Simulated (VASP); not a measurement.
Calculation: PBE GGA with D3 dispersion (Becke-Johnson damping), VASP's PBE PAW potentials (set 64) (plane waves; VASP 6.6.1).

VASP ran on this input.

POSCAR:
```
WSe2 on Al
1.0
  5.6811260000   0.0000000000   0.0000000000
 -2.8405630000   4.9200000000   0.0000000000
  0.0000000000   0.0000000000  28.2584860000
Al W Se
16 3 6
Direct
  0.0000000000   0.0000000000   0.2654070000
  0.3333330000   0.1666670000   0.3481530000
  0.1666670000   0.3333330000   0.4308980000
  0.0000000000   0.0000000000   0.5136440000
  0.0000000000   0.5000000000   0.2654070000
  0.3333330000   0.6666670000   0.3481530000
  0.1666670000   0.8333330000   0.4308980000
  0.0000000000   0.5000000000   0.5136440000
  0.5000000000   0.0000000000   0.2654070000
  0.8333330000   0.1666670000   0.3481530000
  0.6666670000   0.3333330000   0.4308980000
  0.5000000000   0.0000000000   0.5136440000
  0.5000000000   0.5000000000   0.2654070000
  0.8333330000   0.6666670000   0.3481530000
  0.6666670000   0.8333330000   0.4308980000
  0.5000000000   0.5000000000   0.5136440000
  0.6666670000   0.1666670000   0.6754310000
  0.0000000000   0.8333330000   0.6754310000
  0.3333330000   0.5000000000   0.6754310000
  0.6666670000   0.5000000000   0.7345930000
  0.6666670000   0.5000000000   0.6162680000
  0.0000000000   0.1666670000   0.7345930000
  0.0000000000   0.1666670000   0.6162680000
  0.3333330000   0.8333330000   0.7345930000
  0.3333330000   0.8333330000   0.6162680000
```

File KPOINTS:
```
Automatic
0
Gamma
  5 5 1
0 0 0
```

INCAR:
```
EDIFFG = -0.03   ! ionic stop
LMAXMIX = 6   ! l cut-off of mixed one-centre charges
SYSTEM = WSe2 on Al
IDIPOL = 3
LDIPOL = .TRUE.
SIGMA = 0.1   ! width (eV)
LWAVE = .TRUE.
ISMEAR = 1   ! Methfessel-Paxton
EDIFF = 1E-5   ! SCF stop (eV)
ENCUT = 350   ! plane-wave cut-off (eV)
PREC = Normal
DIPOL = 0.5 0.5 0.5
GGA = PE   ! PBE
ALGO = Normal   ! blocked Davidson
IVDW = 12   ! D3, Becke-Johnson
NSW = 70   ! most ionic steps
ISIF = 2   ! forces and stress, cell fixed
IBRION = 2   ! conjugate gradients
LCHARG = .FALSE.
SYMPREC = 1E-4
NELM = 100
LREAL = Auto   ! projection in real space or not
LASPH = .TRUE.
NELMIN = 4
```

POTCAR, in this order: Al W Se (PBE.64 set). Program: vasp_std.

What VASP printed:

OSZICAR:
```
...
DAV:   1    -0.121969757219E+03   -0.20064E-02   -0.64155E-01   640   0.236E+00    0.357E-01
DAV:   2    -0.121974413525E+03   -0.46563E-02   -0.34951E-02   848   0.712E-01    0.261E-01
DAV:   3    -0.121980941944E+03   -0.65284E-02   -0.79973E-02   840   0.101E+00    0.281E-01
DAV:   4    -0.121971352850E+03    0.95891E-02   -0.41311E-02   896   0.661E-01    0.138E-01
DAV:   5    -0.121971147612E+03    0.20524E-03   -0.34439E-03   848   0.198E-01    0.117E-01
DAV:   6    -0.121971222767E+03   -0.75154E-04   -0.77528E-04   824   0.929E-02    0.433E-02
DAV:   7    -0.121971099106E+03    0.12366E-03   -0.38951E-04   944   0.876E-02    0.154E-02
DAV:   8    -0.121971104627E+03   -0.55207E-05   -0.88121E-05   848   0.262E-02
   4 F= -.13026999E+03 E0= -.13026642E+03  d E =-.352167E-02
       N       E                     dE             d eps       ncg     rms          rms(c)
DAV:   1    -0.121971450705E+03   -0.35160E-03   -0.37329E-02   640   0.569E-01    0.865E-02
DAV:   2    -0.121971840760E+03   -0.39005E-03   -0.24854E-03   864   0.193E-01    0.673E-02
DAV:   3    -0.121972037504E+03   -0.19674E-03   -0.50727E-03   856   0.256E-01    0.663E-02
DAV:   4    -0.121971534615E+03    0.50289E-03   -0.20658E-03   800   0.149E-01    0.305E-02
DAV:   5    -0.121971539964E+03   -0.53482E-05   -0.19669E-04   832   0.447E-02    0.272E-02
DAV:   6    -0.121971534879E+03    0.50845E-05   -0.50536E-05   712   0.241E-02
   5 F= -.13027038E+03 E0= -.13026675E+03  d E =-.391197E-02
       N       E                     dE             d eps       ncg     rms          rms(c)
DAV:   1    -0.121972489524E+03   -0.94956E-03   -0.40704E-02   672   0.635E-01    0.796E-02
DAV:   2    -0.121972884098E+03   -0.39457E-03   -0.41433E-03   816   0.237E-01    0.631E-02
DAV:   3    -0.121973182375E+03   -0.29828E-03   -0.71609E-03   848   0.324E-01    0.794E-02
DAV:   4    -0.121972423325E+03    0.75905E-03   -0.27900E-03   824   0.166E-01    0.380E-02
DAV:   5    -0.121972424688E+03   -0.13636E-05   -0.20077E-04   776   0.457E-02    0.333E-02
DAV:   6    -0.121972427259E+03   -0.25706E-05   -0.31999E-05   720   0.171E-02
   6 F= -.13027316E+03 E0= -.13026997E+03  d E =-.277565E-02
       N       E                     dE             d eps       ncg     rms          rms(c)
DAV:   1    -0.121970744298E+03    0.16804E-02   -0.29987E-01   672   0.173E+00    0.218E-01
DAV:   2    -0.121972449783E+03   -0.17055E-02   -0.22831E-02   816   0.575E-01    0.142E-01
DAV:   3    -0.121976095313E+03   -0.36455E-02   -0.45121E-02   856   0.809E-01    0.214E-01
DAV:   4    -0.121970479824E+03    0.56155E-02   -0.18679E-02   840   0.434E-01    0.102E-01
DAV:   5    -0.121970450105E+03    0.29719E-04   -0.12808E-03   840   0.123E-01    0.879E-02
DAV:   6    -0.121970461488E+03   -0.11383E-04   -0.26946E-04   928   0.494E-02    0.687E-02
DAV:   7    -0.121970447046E+03    0.14442E-04   -0.43181E-05   592   0.254E-02    0.240E-02
DAV:   8    -0.121970443980E+03    0.30663E-05   -0.35732E-05   560   0.233E-02
   7 F= -.13027633E+03 E0= -.13027420E+03  d E =-.594782E-02
       N       E                     dE             d eps       ncg     rms          rms(c)
DAV:   1    -0.121970693431E+03   -0.24638E-03   -0.51498E-02   704   0.703E-01    0.762E-02
DAV:   2    -0.121970871281E+03   -0.17785E-03   -0.19587E-03   840   0.163E-01    0.398E-02
DAV:   3    -0.121971398625E+03   -0.52734E-03   -0.34767E-03   872   0.220E-01    0.691E-02
DAV:   4    -0.121970794211E+03    0.60441E-03   -0.17362E-03   776   0.144E-01    0.270E-02
DAV:   5    -0.121970801982E+03   -0.77712E-05   -0.11864E-04   904   0.401E-02    0.168E-02
DAV:   6    -0.121970801431E+03    0.55078E-06   -0.38764E-05   736   0.215E-02
   8 F= -.13027862E+03 E0= -.13027711E+03  d E =-.228805E-02
       N       E                     dE             d eps       ncg     rms          rms(c)
DAV:   1    -0.121967526128E+03    0.32759E-02   -0.30932E-01   704   0.173E+00    0.179E-01
DAV:   2    -0.121968420269E+03   -0.89414E-03   -0.10583E-02   832   0.367E-01    0.928E-02
DAV:   3    -0.121970540913E+03   -0.21206E-02   -0.12661E-02   880   0.413E-01    0.141E-01
DAV:   4    -0.121968225588E+03    0.23153E-02   -0.68652E-03   904   0.291E-01    0.653E-02
DAV:   5    -0.121968284109E+03   -0.58521E-04   -0.58251E-04   944   0.916E-02    0.338E-02
DAV:   6    -0.121968262184E+03    0.21925E-04   -0.21072E-04   768   0.611E-02    0.136E-02
DAV:   7    -0.121968264479E+03   -0.22947E-05   -0.54413E-05   768   0.242E-02
   9 F= -.13028086E+03 E0= -.13028067E+03  d E =-.452754E-02
       N       E                     dE             d eps       ncg     rms          rms(c)
DAV:   1    -0.121967794547E+03    0.46764E-03   -0.13096E-01   704   0.110E+00    0.111E-01
DAV:   2    -0.121968108993E+03   -0.31445E-03   -0.41383E-03   864   0.209E-01    0.655E-02
DAV:   3    -0.121968100843E+03    0.81501E-05   -0.34496E-04   888   0.566E-02    0.523E-02
DAV:   4    -0.121968241228E+03   -0.14039E-03   -0.90301E-04   696   0.951E-02    0.488E-02
DAV:   5    -0.121968123618E+03    0.11761E-03   -0.10494E-03   696   0.122E-01    0.261E-02
DAV:   6    -0.121968081332E+03    0.42287E-04   -0.17053E-04   760   0.625E-02    0.751E-03
DAV:   7    -0.121968083063E+03   -0.17316E-05   -0.30547E-05   704   0.197E-02
  10 F= -.13028274E+03 E0= -.13028329E+03  d E =-.188249E-02
       N       E                     dE             d eps       ncg     rms          rms(c)
DAV:   1    -0.121967663219E+03    0.41811E-03   -0.68707E-03   704   0.253E-01    0.261E-02
DAV:   2    -0.121967687611E+03   -0.24391E-04   -0.22934E-04   880   0.541E-02    0.149E-02
DAV:   3    -0.121967738637E+03   -0.51027E-04   -0.34702E-04   760   0.678E-02    0.217E-02
DAV:   4    -0.121967680996E+03    0.57641E-04   -0.18441E-04   560   0.466E-02    0.105E-02
DAV:   5    -0.121967681940E+03   -0.94417E-06   -0.90046E-06   528   0.103E-02
  11 F= -.13028281E+03 E0= -.13028353E+03  d E =-.195403E-02
       N       E                     dE             d eps       ncg     rms          rms(c)
DAV:   1    -0.121967854922E+03   -0.17393E-03   -0.68419E-03   640   0.256E-01    0.351E-02
DAV:   2    -0.121967882693E+03   -0.27771E-04   -0.38625E-04   792   0.637E-02    0.256E-02
DAV:   3    -0.121967888838E+03   -0.61442E-05   -0.61752E-05   672   0.352E-02    0.257E-02
DAV:   4    -0.121967881050E+03    0.77876E-05   -0.45730E-05   536   0.258E-02
  12 F= -.13028309E+03 E0= -.13028379E+03  d E =-.281211E-03
       N       E                     dE             d eps       ncg     rms          rms(c)
DAV:   1    -0.121967763090E+03    0.12575E-03   -0.57399E-02   664   0.741E-01    0.100E-01
DAV:   2    -0.121967993841E+03   -0.23075E-03   -0.31087E-03   784   0.176E-01    0.818E-02
DAV:   3    -0.121967986773E+03    0.70680E-05   -0.12084E-04   912   0.437E-02    0.686E-02
DAV:   4    -0.121968158853E+03   -0.17208E-03   -0.58975E-04   824   0.971E-02    0.391E-02
DAV:   5    -0.121968056559E+03    0.10229E-03   -0.14730E-03   680   0.137E-01    0.263E-02
DAV:   6    -0.121967975460E+03    0.81099E-04   -0.40172E-04   744   0.585E-02    0.884E-03
DAV:   7    -0.121967975370E+03    0.89912E-07   -0.22912E-05   536   0.175E-02
  13 F= -.13028343E+03 E0= -.13028408E+03  d E =-.614239E-03
       N       E                     dE             d eps       ncg     rms          rms(c)
DAV:   1    -0.121967112153E+03    0.86331E-03   -0.13939E-02   640   0.355E-01    0.523E-02
DAV:   2    -0.121967183487E+03   -0.71334E-04   -0.86319E-04   824   0.865E-02    0.336E-02
DAV:   3    -0.121967217679E+03   -0.34192E-04   -0.31341E-04   712   0.562E-02    0.281E-02
DAV:   4    -0.121967186133E+03    0.31546E-04   -0.31797E-04   616   0.629E-02    0.220E-02
DAV:   5    -0.121967180117E+03    0.60162E-05   -0.81348E-05   576   0.404E-02
  14 F= -.13028361E+03 E0= -.13028432E+03  d E =-.185446E-03
```

OUTCAR:
```
------------------------ aborting loop because EDIFF is reached ----------------------------------------
 Edisp (eV)   -8.31643
  FORCE on cell =-STRESS in cart. coord.  units (eV):
  Direction    XX          YY          ZZ          XY          YZ          ZX
  --------------------------------------------------------------------------------------
  Total      -7.19977    -7.19977    -1.22478     0.00000     0.00000     0.00000
  in kB     -14.60429   -14.60430    -2.48440     0.00000     0.00000     0.00000
  external pressure =      -10.56 kB  Pullay stress =        0.00 kB
  volume of cell :      789.86
      direct lattice vectors                 reciprocal lattice vectors
     5.681126000  0.000000000  0.000000000     0.176021444  0.101626016  0.000000000
    -2.840563000  4.920000000  0.000000000     0.000000000  0.203252033  0.000000000
     0.000000000  0.000000000 28.258486000     0.000000000  0.000000000  0.035387600
 POSITION                                       TOTAL-FORCE (eV/Angst)
 -----------------------------------------------------------------------------------
     -0.00211      0.00374      7.53475        -0.002491     -0.002870      0.005849
      1.42028      0.82000      9.86528        -0.000000     -0.000000      0.002883
      0.00350      1.63769     12.14410        -0.003178      0.002744      0.010721
     -0.00079      0.00336     14.49276         0.002451      0.000243      0.000976
     -1.42028      2.46000      7.54228        -0.000000     -0.000000      0.006270
     -0.00013      3.28334      9.87290         0.002671      0.003793      0.007242
     -1.42002      4.10418     12.14410        -0.000787     -0.004125      0.010721
     -1.42028      2.46000     14.44979        -0.000000     -0.000000      0.000517
     -0.00219      4.91630      7.53475         0.003732     -0.000722      0.005849
      4.26379      0.81844      9.87290         0.001949     -0.004209      0.007242
      2.83681      1.63813     12.14410         0.003965      0.001381      0.010721
     -0.00251      4.91764     14.49276        -0.001436      0.002001      0.000976
      1.42458      2.45995      7.53475        -0.001240      0.003593      0.005849
      2.83773      3.27823      9.87290        -0.004620      0.000417      0.007242
      1.42028      4.10000     12.14605        -0.000000     -0.000000     -0.001456
      1.42359      2.45901     14.49276        -0.001015     -0.002244      0.000976
      3.31387      0.81947     19.08832        -0.000021      0.004787     -0.021081
      3.31359      4.10036     19.08832         0.004156     -0.002375     -0.021081
      0.47394      2.46016     19.08832        -0.004135     -0.002412     -0.021081
      2.36693      2.45999     20.77324        -0.005931     -0.001853     -0.014780
      2.36376      2.45914     17.39222        -0.002509      0.002639      0.008334
     -0.47331      0.81982     20.77324         0.004570     -0.004210     -0.014780
     -0.47100      0.81751     17.39222        -0.001031     -0.003492      0.008334
     -0.47333      4.10019     20.77324         0.001361      0.006063     -0.014780
     -0.47248      4.10335     17.39222         0.003540      0.000853      0.008334
 -----------------------------------------------------------------------------------
    total drift:                                0.000020      0.000024     -0.007328
  FREE ENERGIE OF THE ION-ELECTRON SYSTEM (eV)
  ---------------------------------------------------
  free  energy   TOTEN  =      -130.2836131593 eV

  energy  without entropy=     -130.2857326753  energy(sigma->0) =     -130.28431966

 reached required accuracy - stopping structural energy minimisation
```
(Selected blocks of OUTCAR.)

### CONTCAR
```
WSe2 on Al
   1.00000000000000
     5.6811259999999999    0.0000000000000000    0.0000000000000000
    -2.8405629999999999    4.9199999999999999    0.0000000000000000
     0.0000000000000000    0.0000000000000000   28.2584860000000013
  Al              W               Se
    16     3     6
Direct
     0.0000092605969435    0.0007603955720976    0.2666366356016695
     0.3333330000000032    0.1666669999999968    0.3491086724826092
     0.1670476932247732    0.3328629767582360    0.4297504059770814
     0.0002019123490609    0.0006824765524612    0.5128638644414149
     0.0000000000000000    0.5000000000000000    0.2669031063252330
     0.3336500809249263    0.6673451155126406    0.3493780834940399
     0.1671370232417641    0.8341837164665470    0.4297504059770814
     0.0000000000000000    0.5000000000000000    0.5113433348753158
     0.4992396044279023    0.9992488650248458    0.2666366356016695
     0.8336940345877242    0.1663499190750738    0.3493780834940399
     0.6658162835334530    0.3329523067752269    0.4297504059770814
     0.4993175234475388    0.9995194357965996    0.5128638644414149
     0.5007511349751542    0.4999907394030565    0.2666366356016695
     0.8326548844873594    0.6663059654122758    0.3493780834940399
     0.6666669999999968    0.8333330000000032    0.4298194802189806
     0.5004805642034005    0.4997980876509391    0.5128638644414149
     0.6665928357323870    0.1665595529980360    0.6754899475208250
     0.9999667172656488    0.8334071642676130    0.6754899475208250
     0.3334404470019638    0.5000332827343511    0.6754899475208250
     0.6666286507612710    0.4999980026917166    0.7351152069035548
     0.6659857618676776    0.4998254384334878    0.6154689914273733
     0.0000019973082835    0.1666306480695545    0.7351152069035548
     0.0001745615665122    0.1661603234341897    0.6154689914273733
     0.3333693519304455    0.8333713492387290    0.7351152069035548
     0.3338396765658103    0.8340142381323224    0.6154689914273733
```

The cell is a stack of two materials on one in-plane lattice.
